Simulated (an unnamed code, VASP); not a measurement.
# Cross-check of WS2 between VASP and the unnamed code, part 2 of 2

Aim: how closely do two programs agree when they are given the same cell, functional and k mesh? Of the first pair: The structure shown is the end of the unnamed-code relaxation below.

VASP 6.6.1 and the unnamed code.

So far: The starting structure; the unnamed code: relaxation, PBE; VASP: single point, PBE, relaxed atoms in a fixed cell, pair 1; Differences; What the set-up changes.

**7. VASP: single point, PBE, start cell, pair 2**

Level of this step: PBE, no spin polarisation; plane waves and PAW (W, S) (VASP).

The same cell, functional, mesh and smearing now go to VASP, with its own data sets.

INCAR

```
SYSTEM = WS2
PREC = Accurate
ENCUT = 520
EDIFF = 1E-06
NELM = 120
ISMEAR = -1
SIGMA = 0.02
LREAL = .FALSE.
ALGO = Normal
GGA = PE
NBANDS = 15
LASPH = .TRUE.
LORBIT = 11
LWAVE = .FALSE.
LCHARG = .FALSE.
ISIF = 2
LDIPOL = .TRUE.
IDIPOL = 3
DIPOL = 0.5 0.5 0.5
LVHAR = .TRUE.
GGA_COMPAT = .FALSE.
EFERMI = MIDGAP
NELMDL = -8
KPAR = 2
```

POSCAR

```
WS2
1.0
    3.1558071926      0.0000000000      0.0000000000
   -1.5779035963      2.7330091982      0.0000000000
    0.0000000000      0.0000000000     29.5000000000
W S
1 2
Direct
    0.3333333092      0.6666666183      0.5000000000
    0.6666666425      0.3333332850      0.5532708814
    0.6666666425      0.3333332850      0.4467291186
```

KPOINTS

```
Automatic mesh
0
Gamma
6 6 1
0 0 0
```

PAW data sets: W and S (PBE family, release 64).

Started as:

```
> mpirun -np 2 vasp_std
```

Numbers of over 12 decimals in the logs are rounded to 6 here.

Log:

```text
[... set-up lines as in an earlier step ...]
 entering main loop
       N       E                     dE             d eps       ncg     rms          rms(c)
DAV:   1     0.141066790654E+03    0.14107E+03   -0.56948E+03   210   0.849E+02
DAV:   2    -0.641898355678E+01   -0.14749E+03   -0.13575E+03   373   0.158E+02
DAV:   3    -0.247566354467E+02   -0.18338E+02   -0.18149E+02   287   0.725E+01
DAV:   4    -0.251365319157E+02   -0.37990E+00   -0.37730E+00   266   0.130E+01
[...]
DAV:  24    -0.237134672106E+02   -0.27505E-05   -0.77808E-08   231   0.816E-04    0.268E-04
DAV:  25    -0.237134687777E+02   -0.15671E-05   -0.29550E-08   203   0.507E-04    0.126E-04
DAV:  26    -0.237134695443E+02   -0.76663E-06   -0.14844E-08   203   0.341E-04
   1 F= -.23713470E+02 E0= -.23713470E+02  d E =-.177747E-21
```

From OUTCAR (step 7):

```text
  Total        0.9921929      0.9921929      0.4955673      0.0000000      0.0000000     -0.0000000
  in kB        6.2478862      6.2478862      3.1206110      0.0000000      0.0000000     -0.0000000
  external PRESSURE =       5.2054611 kB  Pullay stress =       0.0000000 kB

 POSITION                                       TOTAL-FORCE (eV/Angst)
 -----------------------------------------------------------------------------------
      0.00000      1.82201     14.75000        -0.000000      0.000000      0.000000
      1.57790      0.91100     16.32149         0.000000      0.000000      0.166219
      1.57790      0.91100     13.17851        -0.000000     -0.000000     -0.166219
 -----------------------------------------------------------------------------------
    total drift:                               -0.000000      0.000140      0.000000

  FREE ENERGIE OF THE ION-ELECTRON SYSTEM (eV)
  ---------------------------------------------------
  free  energy   TOTEN  =       -23.7134695443 eV

  energy  without entropy=      -23.7134695443  energy(sigma->0) =      -23.71346954

[... 1 part as in an earlier step ...]

[... 2 further parts left out ...]
[key lines of the parts left out:]
E-fermi :  -2.3192
```

**8. Comparison**

What differs besides the data sets and the points named for the pairs above, as far as they apply: the data sets hold 26 valence electrons in the unnamed code (on its default PAW (the set named soft_2) files) and 18 in VASP. Total energies have different zeros and are not compared.

Forces (eV/Å; atoms numbered as in POSCAR):

```
atom       unnamed x, y, z          VASP x, y, z
  W1   0.000, 0.000, 0.000   0.000, 0.000, 0.000
  S2   0.000, 0.000, 0.222   0.000, 0.000, 0.166
  S3  0.000, 0.000, -0.222  0.000, 0.000, -0.166
```

The forces differ by 26 meV/Å r.m.s., which is 33.7 % of the r.m.s. force of 0.078 eV/Å (both taken over all components). Where the cell holds vacuum, a pressure given here is an average over it and none of the material.

**9. The unnamed code: relaxation, PBE**

The two programs are compared at the cell with which this relaxation starts, whose forces are those of its first step.

The structure compared here is the start of the unnamed-code relaxation; VASP solves that cell, so the two are compared at the walk's first step.

input.yaml

```yaml
crystal:
  lattice:
    - [3.2195608733, 0.0, 0.0]
    - [-1.6097804367, 2.7882215053, 0.0]
    - [0.0, 0.0, 29.5]
  atoms:
    - { symbol: W, position: [0.3333333333, 0.6666666667, 0.5] }
    - { symbol: S, position: [0.6666666667, 0.3333333333, 0.5532708694] }
    - { symbol: S, position: [0.6666666667, 0.3333333333, 0.4467291306] }
  periodic: [true, true, false]
kpoints:
  mp_grid: { grid: [6, 6, 1] }
hamiltonian:
  xc: pbe
scf:
  occupations: { method: fermi_dirac, width: 0.02 }
relax:
  f_tol: 0.01
output:
  write_density: true
  write_potential: true
  elf: true
  volumetric_format: npy
```

Started as:

```
> dft run input.yaml --threads 3 --pin off --max-ram 92160MiB --backend cuda --devices 1 --max-vram 13GiB --events-out ev --progress --plain --runs-dir out
```

Log:

```text
GPUs: using 1 of 1 available (devices: 1).
[...]
GPU FFT provider: cuFFT
GPU libraries: cuBLAS 13.8.2, cuFFT 12.4.0, cuSOLVER 12.3.4
Crystal: 3 atoms, lattice volume = 264.817 Å³
Basis set: ecut = 420 eV, 5259 PW (Γ), exchange–correlation on 48×48×400 points (8 copies of the dense FFT grid, shifted against one another)
Bands: 17, of which v1, the nominal top of the filled ones, is band 13 counted from 1 (12 counted from 0)
[...]
--- Relaxed structure (4 steps of the walk, 4 accepted, 0 SCFs on fresh bases) ---
  F+E_penalty+E_count = -12191.42461801 eV   max|allowed force component| = 8.670e-4 eV/Å
  cell:  # Å, volume = 264.8170 Å³
    - [3.219561, 2.886748728034695e-11, 0.0]
    - [-1.609780, 2.788222, 0.0]
    - [0.0, 0.0, 29.5]
  atoms:
    - { symbol: W, position: [0.333333, 0.666667, 0.500000] }
    - { symbol: S, position: [0.666667, 0.333333, 0.552889] }
    - { symbol: S, position: [0.666667, 0.333333, 0.447111] }
[key lines of the parts left out:]
SCF converged after 3 iterations
Free energy (F): -12191.424618 eV
Fermi energy:    -4.888673 eV
```

It took 9.5 s on 1 × NVIDIA H100 80GB HBM3 (shared by up to 6 runs) with 3 threads of AMD EPYC 7R13 (Zen 3), shared host; peak memory 0.98 GiB.

**10. VASP: single point, PBE, start cell, pair 3**

The same cell, functional, mesh and smearing now go to VASP, with its own data sets.

INCAR is that of step 7.

POSCAR

```
WS2
1.0
    3.2195608733      0.0000000000      0.0000000000
   -1.6097804367      2.7882215053      0.0000000000
    0.0000000000      0.0000000000     29.5000000000
W S
1 2
Direct
    0.3333332729      0.6666665459      0.5000000000
    0.6666666062      0.3333332126      0.5532708814
    0.6666666062      0.3333332126      0.4467291186
```

KPOINTS is that of step 7.

Started as:

```
> mpirun -np 2 vasp_std
```

Log:

```text
[... set-up lines as in an earlier step ...]
 entering main loop
       N       E                     dE             d eps       ncg     rms          rms(c)
DAV:   1     0.140216134168E+03    0.14022E+03   -0.57279E+03   210   0.849E+02
DAV:   2    -0.629754812167E+01   -0.14651E+03   -0.13455E+03   374   0.157E+02
DAV:   3    -0.248706402649E+02   -0.18573E+02   -0.18455E+02   294   0.716E+01
DAV:   4    -0.252401466244E+02   -0.36951E+00   -0.36819E+00   310   0.127E+01
[...]
DAV:  24    -0.237042435948E+02   -0.25637E-05   -0.73648E-08   231   0.783E-04    0.361E-04
DAV:  25    -0.237042448839E+02   -0.12891E-05   -0.24100E-08   203   0.448E-04    0.120E-04
DAV:  26    -0.237042455218E+02   -0.63790E-06   -0.12266E-08   203   0.299E-04
   1 F= -.23704246E+02 E0= -.23704246E+02  d E =-.597485E-19
```

OUTCAR, selected parts (step 10):

```text
  Total       -1.4606264     -1.4606264     -0.9227060      0.0000000      0.0000000      0.0000000
  in kB       -8.8369784     -8.8369784     -5.5824904      0.0000000      0.0000000      0.0000000
  external PRESSURE =      -7.7521491 kB  Pullay stress =       0.0000000 kB

 POSITION                                       TOTAL-FORCE (eV/Angst)
 -----------------------------------------------------------------------------------
     -0.00000      1.85881     14.75000        -0.000000     -0.000000      0.000000
      1.60978      0.92941     16.32149         0.000000      0.000000     -0.285201
      1.60978      0.92941     13.17851         0.000000      0.000000      0.285201
 -----------------------------------------------------------------------------------
    total drift:                                0.000000      0.000361     -0.000000

  FREE ENERGIE OF THE ION-ELECTRON SYSTEM (eV)
  ---------------------------------------------------
  free  energy   TOTEN  =       -23.7042455218 eV

  energy  without entropy=      -23.7042455218  energy(sigma->0) =      -23.70424552

[... 1 part as in an earlier step ...]

[... 2 further parts left out ...]
[key lines of the parts left out:]
E-fermi :  -2.5587
```

**11. Side by side**

What differs besides the data sets and the points named for the pairs above, as far as they apply: the data sets hold 26 valence electrons in the unnamed code (on its default PAW (the set named soft_2) files) and 18 in VASP. Total energies have different zeros and are not compared.

Forces (eV/Å; atoms numbered as in POSCAR):

```
atom       unnamed x, y, z          VASP x, y, z
  W1   0.000, 0.000, 0.000   0.000, 0.000, 0.000
  S2  0.000, 0.000, -0.214  0.000, 0.000, -0.285
  S3   0.000, 0.000, 0.214   0.000, 0.000, 0.285
```

The forces differ by 33 meV/Å r.m.s., which is 24.8 % of the r.m.s. force of 0.134 eV/Å (both taken over all components). Where the cell holds vacuum, a pressure given here is an average over it and none of the material.

**12. What came out**

```yaml
r_m_s_force_difference_single_point_pbe_relaxed_atoms_in_a_fixed_cell_pair_1: 30 meV/Å
r_m_s_force_difference_single_point_pbe_start_cell_pair_2: 26 meV/Å
r_m_s_force_difference_single_point_pbe_start_cell_pair_3: 33 meV/Å
```

What this shows: The r.m.s. force difference is 33 meV/Å (single point, PBE, start cell, pair 3), beyond the 12 meV/Å picked in this series as the mark of a large difference. The data sets hold unlike numbers of valence electrons (26 in the unnamed code and 18 in VASP), so part of the differences may come from the potentials. Single point, PBE, relaxed atoms in a fixed cell, pair 1, VASP with the data sets W_sv and S and a cutoff of 400 eV: r.m.s. force difference goes from 30 to 2.0 meV/Å; the difference in gap on the k mesh goes from 0.0074 to -0.0030 eV. What causes the difference of the single point, PBE, start cell, pair 2 pair stays open here. What causes the difference of the single point, PBE, start cell, pair 3 pair stays open here. 9 further pairs of this series are not shown here. How closely two codes agree says nothing of how well the functional describes the real material.

[Lines on the potential files, build, host, timing and source positions are cut from VASP's logs without a mark.]

[Logs are printed without paths, hosts, clocks, repeated set-up lines and the standing remarks that a program may print on its own settings, such as how far it seeks lower states.]

[Hosts, paths, dates, database ids (printed as entryN), source tags and the programs' standing remarks are cut or masked in the printed files.]

[VASP runs that did not converge can be left out without a line of their own.]
